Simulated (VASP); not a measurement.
K$_{2}$S (antifluorite) is relaxed at rising pressure, each step from the one before. Symmetry mostly holds the structure type, and other phases were not tried. The mesh follows the cell, and a change of mesh leaves a small step in the series.

Given:

```
CELL_PARAMETERS angstrom
      0.00000     3.66743     3.66743
      3.66743     0.00000     3.66743
      3.66743     3.66743     0.00000
ATOMIC_POSITIONS crystal
  K  0.25000 0.25000 0.25000
  K  0.75000 0.75000 0.75000
  S  0.00000 0.00000 0.00000
```

These are PBEsol GGA, VASP's PBE PAW potentials (set 64) (plane waves; VASP) values and carry that method's errors. Numerical set-up: 500 eV cut-off, 5×5×5 Γ-centred mesh, Gaussian smearing of 0.050 eV, potentials K_sv S.

| P (GPa) | V (Å³/atom) | H − H(0) (eV/atom) | space group | k-mesh |
|---|---|---|---|---|
| 0 | 32.88 | 0.000 | Fm-3m | 5×5×5 |
| 5 | ___ | ___ | Fm-3m | 6×6×6 |
| 10 | 25.13 | 1.762 | Fm-3m | 6×6×6 |
| 20 | ___ | ___ | Fm-3m | 6×6×6 |
| 30 | 20.01 | 4.530 | Fm-3m | 6×6×6 |
| 45 | 18.03 | 6.304 | Fm-3m | 6×6×6 |

Complete the blanks.

- 20, V (Å³/atom): 21.94
- 20, H − H(0) (eV/atom): 3.223
- 5, V (Å³/atom): 27.86
- 5, H − H(0) (eV/atom): 0.939

Pressures at which the relaxation failed are left out.

The compound is K2S in the antifluorite structure.
